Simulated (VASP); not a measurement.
Level of theory: PBE GGA, VASP's PBE PAW potentials (set 64) (plane waves; VASP 6.6.1).

A VASP calculation is set up with these files.

**KPOINTS**
```
Automatic
0
G
  9 7 1
0 0 0
```

File POSCAR:
```
Ag(110) slab
1
    2.9327064093     0.0000000000     0.0000000000
    0.0000000000     4.1474727986     0.0000000000
    0.0000000000     0.0000000000    29.8743114676
Ag
10
Direct
  0.0000000000   0.0000000000   0.2809824969
  0.5000000000   0.5000000000   0.3259726439
  0.0000000000   0.0000000000   0.3773313965
  0.5000000000   0.5000000000   0.4258527951
  0.0000000000   0.0000000000   0.4755160791
  0.5000000000   0.5000000000   0.5244839209
  0.0000000000   0.0000000000   0.5741472049
  0.5000000000   0.5000000000   0.6226686035
  0.0000000000   0.0000000000   0.6740273561
  0.5000000000   0.5000000000   0.7190175031
```

### INCAR
```
LASPH = T
LWAVE = F
LDIPOL = T
EDIFF = 1E-6
LREAL = F   # projection in real space or not
NELM = 100   # most electronic steps
GGA = PE
SYSTEM = Ag(110) slab
ENCUT = 400   # plane-wave cut-off (eV)
NELMIN = 4
IDIPOL = 3
DIPOL = 0.5 0.5 0.5
LCHARG = F
LMAXMIX = 4
PREC = Normal
SIGMA = 0.1   # width (eV)
LORBIT = 11   # lm-projected
ALGO = Normal   # blocked Davidson
LVHAR = T
ISMEAR = 1
```

POTCAR, in this order: Ag (PBE.64 set). Program: vasp_std. Read from the step before: WAVECAR.

Problem. What does the run give for the energy per atom (σ→0), band gap (on the k-mesh)?

Solution. 
```json
{
  "energy per atom (σ→0)": "-2589 meV/atom",
  "band gap (on the k-mesh)": "none (metal, semimetal or under 0.01 eV)"
}
```

OSZICAR:
```
       N       E                     dE             d eps       ncg     rms          rms(c)
DAV:   1    -0.258869924586E+02   -0.25887E+02   -0.82216E-04  3028   0.350E-01    0.422E-02
DAV:   2    -0.258869054421E+02    0.87016E-04   -0.21468E-03  3364   0.596E-01    0.398E-02
DAV:   3    -0.258868090228E+02    0.96419E-04   -0.34954E-04  3194   0.246E-01    0.478E-03
DAV:   4    -0.258868092536E+02   -0.23082E-06   -0.64398E-06  2462   0.232E-02
   1 F= -.25886809E+02 E0= -.25886321E+02  d E =-.146555E-02
```

The cell is a thin slab with vacuum, built from Ag (fcc): (110) face.
